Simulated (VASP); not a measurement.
# GdAgS2 (R-3m) in VASP: further runs

Runs on GdAgS2. Level: PBEsol+U. Tasks: single point.

All numbers are computed with VASP 6.6.1; they aren't measurements. Logs are shortened: lines on timing, memory, paths and dates and some standing lists are left out, and cuts for length are marked.

### Step 1. The crystal as given

Symmetry: R-3m, No. 166, trigonal system. The conventional cell has a = 4.038 Å, b = 4.038 Å, c = 21.988 Å, α = 90.00°, β = 90.00°, γ = 120.00°. Around Ag (site symmetry -3m) lie 6 S at 3.21 Å. Gd (site symmetry -3m) is surrounded by 6 S at 2.75 Å. S (site symmetry 3m) is surrounded by 3 Gd at 2.75 Å.

The cell comes from a database or a generator and needn't be the stable form of this composition.

### Step 2. Single point, PBEsol+U, collinear spin, random start

File INCAR:

```
PREC     = Accurate       # precision mode
ENCUT    = 520            # plane-wave cutoff, eV
EDIFF    = 1E-6           # SCF threshold, eV
ISMEAR   = 0              # smearing method
SIGMA    = 0.05           # smearing width, eV
LREAL    = False          # projectors in reciprocal space
LASPH    = True           # aspherical terms in the spheres
NELM     = 100            # most SCF steps
ALGO     = Normal         # electronic algorithm
ISIF     = 2              # what is computed and relaxed
LWAVE    = False          # write WAVECAR
LCHARG   = False          # write CHGCAR
ISPIN    = 2              # spin polarisation
MAGMOM   = 0 4.34 0 0     # initial moments
LORBIT   = 11             # projections on sites
LMAXMIX  = 6              # l up to which the mixer works
LDAU     = True           # DFT+U
LDAUTYPE = 2            
LDAUL    = 2 3 -1         # shell
LDAUU    = 2 2 0          # U, eV
LDAUJ    = 0 0 0        
LDAUPRINT= 1            
GGA      = PS             # functional
```

File KPOINTS:

```
regular mesh
0
Gamma
  6 6 6
```

File POSCAR:

```
GdAgS2
1.0
    2.0189090900      1.1656177100      7.3294104100
   -2.0189090900      1.1656177100      7.3294104100
    0.0000000000     -2.3312354100      7.3294104100
Ag Gd S
1 1 2
Direct
    0.5000000000      0.5000000000      0.5000000000
    0.0000000000      0.0000000000      0.0000000000
    0.2667000000      0.2667000000      0.2667000000
    0.7333000000      0.7333000000      0.7333000000
```

Potentials or basis: VASP PAW PBE potentials, release 64 (Ag, Gd, S).

Run with:

```
$ cat potpaw_PBE.64/Ag/POTCAR potpaw_PBE.64/Gd/POTCAR potpaw_PBE.64/S/POTCAR > POTCAR
$ mpirun -np 1 vasp_std > vasp.out
```

OUTCAR:

```text
PREC = Accurate
   ENCUT = 520
   EDIFF = 1E-6
   ISMEAR = 0
   LREAL = False
   LASPH = True
   NELM = 100
   ISIF = 2
   ISPIN = 2
   LORBIT = 11
   GGA = PS

 ion  position               nearest neighbor table
   1  0.500  0.500  0.500-
   2  0.000  0.000  0.000-   4 2.75   3 2.75   4 2.75   4 2.75   3 2.75   3 2.75
   3  0.267  0.267  0.267-   2 2.75   2 2.75   2 2.75
   4  0.733  0.733  0.733-   2 2.75   2 2.75   2 2.75

  LATTYP: Found a trigonal (rhomboedric) cell.
 ALAT       =     7.6912232784
 COS(alpha) =     0.8621925539

  Lattice vectors:

 A1 = (   2.0189090900,   1.1656177100,   7.3294104100)
 A2 = (  -2.0189090900,   1.1656177100,   7.3294104100)
 A3 = (   0.0000000000,  -2.3312354100,   7.3294104100)

Analysis of symmetry for initial positions (statically):
=====================================================================
 Subroutine PRICEL returns:
 Original cell was already a primitive cell.

 Routine SETGRP: Setting up the symmetry group for a
 trigonal (rhombohedral) supercell.

 Subroutine GETGRP returns: Found 12 space group operations
 (whereof 12 operations were pure point group operations)
 out of a pool of 12 trial point group operations.

The static configuration has the point symmetry D_3d.

Analysis of symmetry for dynamics (positions and initial velocities):
=====================================================================
 Subroutine PRICEL returns:
 Original cell was already a primitive cell.

 Routine SETGRP: Setting up the symmetry group for a
 trigonal (rhombohedral) supercell.

 Subroutine GETGRP returns: Found 12 space group operations
 (whereof 12 operations were pure point group operations)
 out of a pool of 12 trial point group operations.

The dynamic configuration has the point symmetry D_3d.

Analysis of structural, dynamic, and magnetic symmetry:
=====================================================================
 Subroutine PRICEL returns:
 Original cell was already a primitive cell.

 Routine SETGRP: Setting up the symmetry group for a
 trigonal (rhombohedral) supercell.

 Subroutine GETGRP returns: Found 12 space group operations
 (whereof 12 operations were pure point group operations)
 out of a pool of 12 trial point group operations.

The overall configuration has the point symmetry D_3d.

 Subroutine INISYM returns: Found 12 space group operations
 (whereof 12 operations are pure point group operations),
 and found     1 'primitive' translations

----------------------------------------------------------------------------------------

                                     Primitive cell

[... 177 lines left out ...]
  o =  0.9506  v =  0.0000  0.0000  0.0000  0.0000  0.0000 -0.4395  0.0000  0.0000 -0.8982  0.0000      0.0000  0.0000  0.0000  0.0000  0.0000  0.0000  0.0000  0.0000  0.0000  0.0000
  o =  0.9508  v = -0.0000  0.9049  0.0000 -0.0000  0.4255  0.0000  0.0000  0.0000  0.0000  0.0000      0.0000  0.0000  0.0000  0.0000  0.0000  0.0000  0.0000  0.0000  0.0000  0.0000
  o =  0.9508  v = -0.4255 -0.0000 -0.0000 -0.9049 -0.0000  0.0000  0.0000  0.0000  0.0000  0.0000      0.0000  0.0000  0.0000  0.0000  0.0000  0.0000  0.0000  0.0000  0.0000  0.0000

atom =   2  type =  2  l = 3

 onsite density matrix

spin component  1

  0.9901  0.0000  0.0000 -0.0013 -0.0000  0.0000  0.0000
  0.0000  0.9903  0.0000 -0.0000  0.0003  0.0000 -0.0000
  0.0000  0.0000  0.9894  0.0000 -0.0000  0.0003  0.0000
 -0.0013 -0.0000  0.0000  0.9899 -0.0000  0.0000  0.0000
 -0.0000  0.0003 -0.0000 -0.0000  0.9894 -0.0000  0.0000
  0.0000  0.0000  0.0003  0.0000 -0.0000  0.9903 -0.0000
  0.0000 -0.0000  0.0000  0.0000  0.0000 -0.0000  0.9893

spin component  2

  0.0151  0.0000 -0.0000 -0.0127  0.0000  0.0000  0.0000
  0.0000  0.0166  0.0000 -0.0000  0.0045  0.0000 -0.0000
 -0.0000  0.0000  0.0069  0.0000  0.0000  0.0045 -0.0000
 -0.0127 -0.0000  0.0000  0.0108  0.0000 -0.0000 -0.0000
  0.0000  0.0045  0.0000  0.0000  0.0069  0.0000 -0.0000
  0.0000  0.0000  0.0045 -0.0000  0.0000  0.0166 -0.0000
  0.0000 -0.0000 -0.0000 -0.0000 -0.0000 -0.0000  0.0072

 occupancies and eigenvectors

  o =  0.0001  v =  0.0000  0.0000  0.0000  0.0000  0.0000  0.0000  0.0000 -0.6451 -0.0000 -0.0000 -0.7641  0.0000  0.0000 -0.0000      0.0000  0.0000  0.0000  0.0000  0.0000  0.0000  0.0000  0.0000  0.0000  0.0000  0.0000  0.0000  0.0000  0.0000
  o =  0.0051  v =  0.0000  0.0000  0.0000  0.0000  0.0000  0.0000  0.0000  0.0000 -0.3644 -0.0000  0.0000  0.9312  0.0000 -0.0000      0.0000  0.0000  0.0000  0.0000  0.0000  0.0000  0.0000  0.0000  0.0000  0.0000  0.0000  0.0000  0.0000  0.0000
  o =  0.0051  v =  0.0000  0.0000  0.0000  0.0000  0.0000  0.0000  0.0000 -0.0000  0.0000 -0.9312  0.0000 -0.0000  0.3644 -0.0000      0.0000  0.0000  0.0000  0.0000  0.0000  0.0000  0.0000  0.0000  0.0000  0.0000  0.0000  0.0000  0.0000  0.0000
  o =  0.0072  v =  0.0000  0.0000  0.0000  0.0000  0.0000  0.0000  0.0000  0.0000  0.0000 -0.0000  0.0000  0.0000  0.0000  1.0000      0.0000  0.0000  0.0000  0.0000  0.0000  0.0000  0.0000  0.0000  0.0000  0.0000  0.0000  0.0000  0.0000  0.0000
  o =  0.0183  v =  0.0000  0.0000  0.0000  0.0000  0.0000  0.0000  0.0000 -0.0000  0.0000  0.3644  0.0000  0.0000  0.9312 -0.0000      0.0000  0.0000  0.0000  0.0000  0.0000  0.0000  0.0000  0.0000  0.0000  0.0000  0.0000  0.0000  0.0000  0.0000
  o =  0.0183  v =  0.0000  0.0000  0.0000  0.0000  0.0000  0.0000  0.0000  0.0000  0.9312 -0.0000  0.0000  0.3644 -0.0000 -0.0000      0.0000  0.0000  0.0000  0.0000  0.0000  0.0000  0.0000  0.0000  0.0000  0.0000  0.0000  0.0000  0.0000  0.0000
  o =  0.0258  v =  0.0000  0.0000  0.0000  0.0000  0.0000  0.0000  0.0000 -0.7641  0.0000  0.0000  0.6451 -0.0000 -0.0000 -0.0000      0.0000  0.0000  0.0000  0.0000  0.0000  0.0000  0.0000  0.0000  0.0000  0.0000  0.0000  0.0000  0.0000  0.0000
  o =  0.9887  v = -0.6830 -0.0000  0.0000 -0.7305  0.0000  0.0000 -0.0000  0.0000  0.0000  0.0000  0.0000  0.0000  0.0000  0.0000      0.0000  0.0000  0.0000  0.0000  0.0000  0.0000  0.0000  0.0000  0.0000  0.0000  0.0000  0.0000  0.0000  0.0000
  o =  0.9893  v = -0.0000  0.0000 -0.0000 -0.0000 -0.0000  0.0000  1.0000  0.0000  0.0000  0.0000  0.0000  0.0000  0.0000  0.0000      0.0000  0.0000  0.0000  0.0000  0.0000  0.0000  0.0000  0.0000  0.0000  0.0000  0.0000  0.0000  0.0000  0.0000
  o =  0.9893  v =  0.0000 -0.2737  0.0000  0.0000  0.9618 -0.0000  0.0000  0.0000  0.0000  0.0000  0.0000  0.0000  0.0000  0.0000      0.0000  0.0000  0.0000  0.0000  0.0000  0.0000  0.0000  0.0000  0.0000  0.0000  0.0000  0.0000  0.0000  0.0000
  o =  0.9893  v = -0.0000 -0.0000 -0.9618 -0.0000  0.0000  0.2737 -0.0000  0.0000  0.0000  0.0000  0.0000  0.0000  0.0000  0.0000      0.0000  0.0000  0.0000  0.0000  0.0000  0.0000  0.0000  0.0000  0.0000  0.0000  0.0000  0.0000  0.0000  0.0000
  o =  0.9903  v = -0.0000  0.0000  0.2737  0.0000  0.0000  0.9618 -0.0000  0.0000  0.0000  0.0000  0.0000  0.0000  0.0000  0.0000      0.0000  0.0000  0.0000  0.0000  0.0000  0.0000  0.0000  0.0000  0.0000  0.0000  0.0000  0.0000  0.0000  0.0000
  o =  0.9903  v = -0.0000  0.9618 -0.0000 -0.0000  0.2737 -0.0000 -0.0000  0.0000  0.0000  0.0000  0.0000  0.0000  0.0000  0.0000      0.0000  0.0000  0.0000  0.0000  0.0000  0.0000  0.0000  0.0000  0.0000  0.0000  0.0000  0.0000  0.0000  0.0000
  o =  0.9913  v = -0.7305 -0.0000  0.0000  0.6830 -0.0000 -0.0000  0.0000  0.0000  0.0000  0.0000  0.0000  0.0000  0.0000  0.0000      0.0000  0.0000  0.0000  0.0000  0.0000  0.0000  0.0000  0.0000  0.0000  0.0000  0.0000  0.0000  0.0000  0.0000

 number of electron      41.0000006 magnetization       7.0011405

 Free energy of the ion-electron system (eV)
  ---------------------------------------------------
  ext. energy  EPLUGINS =         0.00000000
  ---------------------------------------------------
  free energy    TOTEN  =       -27.60289350 eV

  energy without entropy =      -27.60289350  energy(sigma->0) =      -27.60289350

 E-fermi :   2.6855     XC(G=0):  -9.5969

 val. band max:        2.3706630179   @ k =   0.5000   0.5000   0.5000
 cond. band min:       3.4799672816   @ k =   0.0000   0.0000   0.0000
 fundamental gap:      1.1093042638
 Fermi energy:         2.6855366338

 spin component 1

 k-point     1 :       0.0000    0.0000    0.0000
  band No.  band energies     occupation
      1     -41.7104      1.00000
      2     -19.1709      1.00000
      3     -19.0062      1.00000
      4     -19.0062      1.00000
      5      -9.3592      1.00000
      6      -8.4453      1.00000
[... 1385 lines left out ...]
     25       5.0975      0.00000
     26       6.1366      0.00000

 [... further k-points ...]
[... 5 lines left out ...]
  --------------------------------------------------------------------------------------
  -------------------------------------------------------------------------------------
  Total       -2.0379533     -2.0379533     -4.9828704      0.0000000     -0.0000000      0.0000000
  in kB      -31.5508905    -31.5508905    -77.1430810      0.0000000     -0.0000000      0.0000000
  external PRESSURE =     -46.7482874 kB  Pullay stress =       0.0000000 kB

 VOLUME and BASIS-vectors are now :
 -----------------------------------------------------------------------------
  energy-cutoff  :      520.00
  volume of cell :      103.49
      direct lattice vectors                 reciprocal lattice vectors
     2.018909090  1.165617710  7.329410410     0.247658502  0.142985703  0.045478874
    -2.018909090  1.165617710  7.329410410    -0.247658502  0.142985703  0.045478874
     0.000000000 -2.331235410  7.329410410     0.000000000 -0.285971405  0.045478874

 POSITION                                       TOTAL-FORCE (eV/Angst)
 -----------------------------------------------------------------------------------
      0.00000      0.00000     10.99412         0.000000      0.000000     -0.000000
      0.00000      0.00000      0.00000         0.000000      0.000000     -0.000000
      0.00000      0.00000      5.86426         0.000000     -0.000000     -0.827804
      0.00000      0.00000     16.12397         0.000000      0.000000      0.827804
 -----------------------------------------------------------------------------------
    total drift:                                0.000000      0.000000      0.000000

  FREE ENERGIE OF THE ION-ELECTRON SYSTEM (eV)
  ---------------------------------------------------
  free  energy   TOTEN  =       -27.6028935011 eV

  energy  without entropy=      -27.6028935011  energy(sigma->0) =      -27.60289350

 total charge

# of ion       s       p       d       f       tot
--------------------------------------------------
    1        0.156   0.073   9.423   0.000   9.653
    2        2.030   5.622   0.473   7.001  15.126
    3        1.325   2.385   0.000   0.000   3.710
    4        1.325   2.385   0.000   0.000   3.710
--------------------------------------------------
tot          4.836  10.466   9.896   7.001  32.198

 magnetization (x)

# of ion       s       p       d       f       tot
--------------------------------------------------
    1        0.000  -0.001   0.001   0.000   0.001
    2       -0.003  -0.074   0.049   6.844   6.816
    3       -0.002  -0.016   0.000   0.000  -0.017
    4       -0.002  -0.016   0.000   0.000  -0.017
--------------------------------------------------
tot         -0.007  -0.106   0.050   6.844   6.783
```

Run time: 11 min. Hardware: 1 thread of AMD EPYC 9R45 (Zen 5), shared host; peak memory 0.69 GiB.

What came out:

* Free energy: -27.6029 eV
* Pressure: -4.7 GPa
* Largest force: 0.828 eV/Å
* Band gap on the k mesh: 1.11 eV, indirect (least direct gap 1.26 eV)
* Net moment: 7.00 μB per cell
* Site moments: Ag +0.00; Gd +6.82; S -0.02 μB
* Valence electrons inside the program's atomic spheres: Ag 9.65; Gd 15.13; S 3.71

Forces in eV/Å, atoms in the order of the input:
```
Ag   0.000  0.000  0.000
Gd   0.000  0.000  0.000
S    0.000  0.000 -0.828
S    0.000  0.000  0.828
```

Eigenvalues of the final occupation matrices:
```
    site  spin  trace                         eigenvalues
site 1 d     1   4.73            0.94 0.94 0.94 0.95 0.95
site 1 d     2   4.73            0.94 0.94 0.94 0.95 0.95
site 2 f     1   6.93  0.99 0.99 0.99 0.99 0.99 0.99 0.99
site 2 f     2   0.08  0.00 0.01 0.01 0.01 0.02 0.02 0.03
```

Caveat: the PAW data sets were made with another functional, which shifts forces and pressure a little; spin-orbit coupling is left out, which moves the levels of the heavy elements; a cell with one magnetic atom can't hold antiferromagnetic order, which such compounds often take.

### Step 3. Single point, PBEsol+U, collinear spin, ferromagnetic start

File INCAR:

```
PREC = Accurate ; ENCUT = 520
EDIFF = 1E-6 ; ISMEAR = 0
SIGMA = 0.05 ; LREAL = F
LASPH = T ; NELM = 150
ALGO = Normal ; ISIF = 2
LWAVE = F ; LCHARG = F
ISPIN = 2 ; MAGMOM = 0 7 0 0
LORBIT = 11 ; LMAXMIX = 6
LDAU = T ; LDAUTYPE = 2
LDAUL = 2 3 -1 ; LDAUU = 5 5 0
LDAUJ = 0 0 0 ; LDAUPRINT = 1
GGA = PS ; NBANDS = 32
```

KPOINTS is that of step 2.

POSCAR is that of step 2.

Potentials or basis: VASP PAW PBE potentials, release 64 (Ag, Gd, S).

Run with:

```
$ cat potpaw_PBE.64/Ag/POTCAR potpaw_PBE.64/Gd/POTCAR potpaw_PBE.64/S/POTCAR > POTCAR
$ mpirun -np 1 vasp_std > vasp.out
```

Wall time 11 min (1 thread of AMD EPYC 9R45 (Zen 5), shared host); peak memory 0.74 GiB.

Results (log left out):

```
Free energy                                           : -26.7230 eV
Pressure                                              : -4.4 GPa
Largest force                                         : 0.865 eV/Å
Band gap on the k mesh                                : 1.25 eV, indirect (least direct gap 1.36 eV)
Net moment                                            : 7.00 μB per cell
Site moments                                          : Ag -0.00; Gd +6.86; S -0.03 μB
Valence electrons inside the program's atomic spheres : Ag 9.76; Gd 15.12; S 3.71
```

Forces on the atoms (eV/Å):
```
Ag   0.000  0.000  0.000
Gd   0.000  0.000  0.000
S    0.000  0.000 -0.865
S    0.000  0.000  0.865
```

Stress tensor (GPa, compression positive):
```
-2.86  0.00  0.00
 0.00 -2.86  0.00
 0.00  0.00 -7.33
```

Levels at points of the mesh, in eV from the valence-band top:
Spin up:
```
           k point  band 20  band 21  band 22  band 23  band 24  band 25  band 26  band 27  band 28  band 29
(0.00, 0.00, 0.00)    -1.93    -1.93    -0.67    -0.11    -0.11     1.25     3.10     3.10     3.69     5.15
(0.50, 0.00, 0.00)    -1.99    -1.98    -1.80    -0.99    -0.61     2.37     3.36     4.35     4.85     5.03
(0.50, 0.50, 0.00)    -2.28    -1.59    -1.20    -1.07    -0.85     1.92     2.90     4.01     4.83     4.90
(0.50, 0.50, 0.50)    -2.14    -2.02    -2.02     0.00     0.00     2.94     3.07     3.07     3.47     5.10
```
Spin down:
| k point | band 15 | band 16 | band 17 | band 18 | band 19 | band 20 |
| --- | --- | --- | --- | --- | --- | --- |
| (0.00, 0.00, 0.00) | -0.89 | -0.31 | -0.31 | 1.32 | 3.76 | 3.76 |
| (0.50, 0.00, 0.00) | -1.68 | -0.98 | -0.65 | 2.85 | 3.18 | 3.87 |
| (0.50, 0.50, 0.00) | -1.14 | -1.11 | -0.89 | 2.17 | 3.18 | 3.57 |
| (0.50, 0.50, 0.50) | -1.87 | -0.20 | -0.20 | 2.73 | 3.74 | 3.74 |

Eigenvalues of the final occupation matrices:
| site | spin | trace | eigenvalues |
| --- | --- | --- | --- |
| site 1 d | 1 | 4.79 | 0.95 0.95 0.95 0.96 0.96 |
| site 1 d | 2 | 4.79 | 0.95 0.95 0.95 0.96 0.96 |
| site 2 f | 1 | 6.94 | 0.99 0.99 0.99 0.99 0.99 0.99 0.99 |
| site 2 f | 2 | 0.05 | 0.00 0.00 0.00 0.00 0.01 0.01 0.01 |

Caveat: the PAW data sets were made with another functional, which shifts forces and pressure a little; spin-orbit coupling is left out, which moves the levels of the heavy elements; a cell with one magnetic atom can't hold antiferromagnetic order, which such compounds often take. A k mesh can miss the band edges.
